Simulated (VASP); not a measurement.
Method: PBE GGA, VASP's PBE PAW potentials (set 64) (plane waves; VASP).

VASP input:

File POSCAR:
```
CoPtO2
1.0
  1.4122700000   0.8153740000   5.9393900000
 -1.4122700000   0.8153740000   5.9393900000
  0.0000000000  -1.6307490000   5.9393900000
Co Pt O
1 1 2
direct
  0.4793070000   0.5160010000   0.5021390000
  0.0094890000  -0.0047150000  -0.0087020000
  0.8987140000   0.8781250000   0.8871020000
  0.1124900000   0.1105890000   0.1194610000
```

KPOINTS:
```
Automatic mesh
0
Gamma
7 7 7
0 0 0
```

**INCAR**
```
ALGO = Normal
EDIFF = 1E-6
ENCUT = 400
GGA = PE
ISIF = 2
ISMEAR = -1
LASPH = T
LCHARG = F
LMAXMIX = 6
LREAL = F
LWAVE = F
NELM = 100
PREC = Accurate
SIGMA = 0.05
SYSTEM = CoPtO2
```

POTCAR, in this order: Co Pt O (PBE.64 set). Program: vasp_std.

Q: What will the output report for the number of irreducible k-points (NKPTS), largest plane-wave count, number of space-group operations, FFT grid (NGX, NGY, NGZ)?

A: 
number of irreducible k-points (NKPTS): 172
largest plane-wave count: 763
number of space-group operations: 1
FFT grid (NGX, NGY, NGZ): 40 × 40 × 40

The structure comes from a computed database's CoPtO2 entry; how it stands against other phases isn't given here. The cell was not relaxed at this level, atoms are displaced from their ideal sites. The run is not spin-polarised, so no magnetic state was tried. The electron count is odd and the run is not spin-polarised, which forces a metal.
